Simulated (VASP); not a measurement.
The cell holds one Y (hcp) (0 0 0 1) slab, with vacuum along c, ions free to move until forces fall under 0.03 eV/Å, no reconstruction beyond this cell, dipole correction on.

Consider the following.

```
CELL_PARAMETERS angstrom
      3.65693     0.00000     0.00000
     -1.82846     3.16699     0.00000
      0.00000     0.00000    26.06202
ATOMIC_POSITIONS crystal
  Y  0.66667 0.33333 0.44486
  Y  0.33333 0.66667 0.33822
  Y  0.66667 0.33333 0.66178
  Y  0.33333 0.66667 0.55514
```

All values below come from PBE GGA, VASP's PBE PAW potentials (set 64) (plane waves; VASP). Numerical set-up: 400 eV cut-off, 9×9×1 Γ-centred mesh, first-order Methfessel-Paxton smearing of 0.10 eV, potentials Y_sv.

Slab and bulk use different k-meshes, so the surface energy is good to a few per cent at best.

### Question
Predict its surface energy, work function, band gap (on the k-mesh).

### Answer

| Property | Value |
|---|---|
| surface energy | 1.00 J/m² |
| work function | 3.18 eV |
| band gap (on the k-mesh) | none (metal, semimetal or under 0.01 eV) |

The cell is a thin slab with vacuum, built from Y (hcp): (001) face.
